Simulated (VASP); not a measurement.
Output of a VASP run:

OSZICAR:
```
       N       E                     dE             d eps       ncg     rms          rms(c)
DAV:   1     0.132665622741E+03    0.13267E+03   -0.94991E+03   448   0.126E+03
DAV:   2    -0.780141301916E+00   -0.13345E+03   -0.13101E+03   484   0.334E+02
DAV:   3    -0.106665986350E+02   -0.98865E+01   -0.98494E+01   550   0.947E+01
DAV:   4    -0.108212168583E+02   -0.15462E+00   -0.15453E+00   538   0.129E+01
DAV:   5    -0.108249205997E+02   -0.37037E-02   -0.37034E-02   572   0.190E+00    0.369E+00
DAV:   6    -0.102648922367E+02    0.56003E+00   -0.51844E-01   510   0.366E+00    0.261E+00
DAV:   7    -0.995122076598E+01    0.31367E+00   -0.10243E+00   528   0.450E+00    0.121E+00
DAV:   8    -0.995837573987E+01   -0.71550E-02   -0.23219E-02   466   0.151E+00    0.571E-01
DAV:   9    -0.996523434469E+01   -0.68586E-02   -0.13200E-02   544   0.105E+00    0.417E-01
DAV:  10    -0.997216228133E+01   -0.69279E-02   -0.41920E-03   454   0.438E-01    0.148E-01
DAV:  11    -0.997329647882E+01   -0.11342E-02   -0.46067E-04   460   0.245E-01    0.765E-02
DAV:  12    -0.997448241111E+01   -0.11859E-02   -0.29303E-03   448   0.237E-01    0.814E-02
DAV:  13    -0.997449053123E+01   -0.81201E-05   -0.10043E-04   508   0.735E-02    0.318E-02
DAV:  14    -0.997450411817E+01   -0.13587E-04   -0.83240E-05   448   0.596E-02    0.981E-03
DAV:  15    -0.997450466083E+01   -0.54266E-06   -0.10238E-05   556   0.173E-02    0.831E-03
DAV:  16    -0.997450540688E+01   -0.74605E-06   -0.11468E-06   446   0.656E-03
   1 F= -.99745054E+01 E0= -.99745054E+01  d E =-.307895E-12
```

### OUTCAR
```
------------------------ aborting loop because EDIFF is reached ----------------------------------------
  FORCE on cell =-STRESS in cart. coord.  units (eV):
  Direction    XX          YY          ZZ          XY          YZ          ZX
  --------------------------------------------------------------------------------------
  Total        0.0888649      0.0888649      0.0888649      0.0000000      0.0000000     -0.0000000
  in kB        2.0359517      2.0359517      2.0359517      0.0000000      0.0000000     -0.0000000
  external PRESSURE =       2.0359517 kB  Pullay stress =       0.0000000 kB
  volume of cell :       69.93
      direct lattice vectors                 reciprocal lattice vectors
     0.000000000  3.270000000  3.270000000    -0.152905199  0.152905199  0.152905199
     3.270000000  0.000000000  3.270000000     0.152905199 -0.152905199  0.152905199
     3.270000000  3.270000000  0.000000000     0.152905199  0.152905199 -0.152905199
 POSITION                                       TOTAL-FORCE (eV/Angst)
 -----------------------------------------------------------------------------------
      1.63500      1.63500      1.63500        -0.000000     -0.000000     -0.000000
      4.90500      4.90500      4.90500         0.000000      0.000000      0.000000
      0.00000      0.00000      0.00000        -0.000000      0.000000     -0.000000
 -----------------------------------------------------------------------------------
    total drift:                                0.000000     -0.000000      0.000000
  FREE ENERGIE OF THE ION-ELECTRON SYSTEM (eV)
  ---------------------------------------------------
  free  energy   TOTEN  =        -9.9745054069 eV

  energy  without entropy=       -9.9745054069  energy(sigma->0) =       -9.97450541
```
(Selected blocks of OUTCAR.)

File POSCAR:
```
Na2S
1
    0.0000000000     3.2700000000     3.2700000000
    3.2700000000     0.0000000000     3.2700000000
    3.2700000000     3.2700000000     0.0000000000
Na S
2 1
Direct
  0.2500000000   0.2500000000   0.2500000000
  0.7500000000   0.7500000000   0.7500000000
  0.0000000000   0.0000000000   0.0000000000
```

Problem. Reconstruct the remaining input files.

Solution. One answer among several that fit: the input of the run itself, PBE GGA, plane waves, VASP's PBE PAW potentials (set 64).

INCAR:
```
SYSTEM=Na2S
PREC=Accurate; ENCUT=400; LREAL=.FALSE.
LASPH=.TRUE.
EDIFF=1E-6; NELM=100; ALGO=Normal
IMIX=4; AMIX=0.6; BMIX=3.0
ISMEAR=0; SIGMA=0.05
GGA=PE
ISIF=2
LWAVE=.FALSE.; LCHARG=.FALSE.
```

KPOINTS:
```
Automatic mesh
0
Gamma
6 6 6
0 0 0
```

POTCAR, in this order: Na_pv S (PBE.64 set). Program: vasp_std.

The compound is Na2S in the antifluorite structure. The cell was not relaxed at this level. The run is one of a series of settings (AMIX = 0.6, BMIX = 3.0, IMIX = 4 against the base run), some of them coarse on purpose.
